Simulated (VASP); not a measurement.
Data:

```
CELL_PARAMETERS angstrom
      0.00000     2.78280     2.73586
      2.73120     0.00000     2.73586
      2.73120     2.78280     0.00000
ATOMIC_POSITIONS crystal
  Zn 0.00000 0.00000 0.00000
  S  0.23488 0.26512 0.26512
```

Computed with PBE GGA, VASP's PBE PAW potentials (set 64) (plane waves; VASP). Run with 400 eV cut-off, 8×8×8 Γ-centred mesh, Gaussian smearing of 0.050 eV, potentials Zn S.

Give the stress tensor in GPa (positive for a compressed cell).

```
-1.73   0.00   0.00
 0.00  -2.37  -1.25
 0.00  -1.25  -1.64
```
The pressure is its mean diagonal, -1.91 GPa.

The compound is ZnS in the zinc blende structure. The cell was not relaxed at this level, atoms are displaced from their ideal sites.
